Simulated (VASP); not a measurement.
Method: PBEsol GGA, VASP's PBE PAW potentials (set 64) (plane waves; VASP).

The input files of a VASP run:

File POSCAR:
```
ZnGeP2
1.0
 -2.7148511748   2.7148511748   5.3510809277
  2.7148511748  -2.7148511748   5.3510809277
  2.7148511748   2.7148511748  -5.3510809277
Zn Ge P
2 2 4
Direct
  0.0000000000   0.0000000000   0.0000000000
  0.7500000000   0.2500000000   0.5000000000
  0.5000000000   0.5000000000   0.0000000000
  0.2500000000   0.7500000000   0.5000000000
  0.8750000000   0.8728443708   0.4978443708
  0.1271556292   0.6250000000   0.0021556292
  0.3750000000   0.3771556292   0.5021556292
  0.6228443708   0.1250000000   0.9978443708
```

**INCAR**
```
SYSTEM = ZnGeP2
PREC = Accurate
ENCUT = 500
EDIFF = 1E-6
NELM = 100
ALGO = Normal
LREAL = .FALSE.
LASPH = .TRUE.
ISMEAR = 0
SIGMA = 0.05
GGA = PS
LMAXMIX = 4
LWAVE = .FALSE.
LCHARG = .FALSE.
IBRION = 2
ISIF = 3
NSW = 40
EDIFFG = -0.02
PSTRESS = 50
```

### KPOINTS
```
kpoints
0
gamma
6 6 6
0 0 0
```

POTCAR, in this order: Zn Ge_d P (PBE.64 set). Program: vasp_std.

### Question
What will the output report for the number of irreducible k-points (NKPTS), largest plane-wave count, number of space-group operations, FFT grid (NGX, NGY, NGZ)?

### Answer

```yaml
number of irreducible k-points (NKPTS): 30
largest_plane_wave_count: 4028
number_of_space_group_operations: 8
FFT grid (NGX, NGY, NGZ): 48 × 48 × 48
```

The compound is ZnGeP2 in the chalcopyrite structure. This run relaxes it under an external pressure of 5 GPa. Symmetry was kept, so distortions that lower it aren't found.
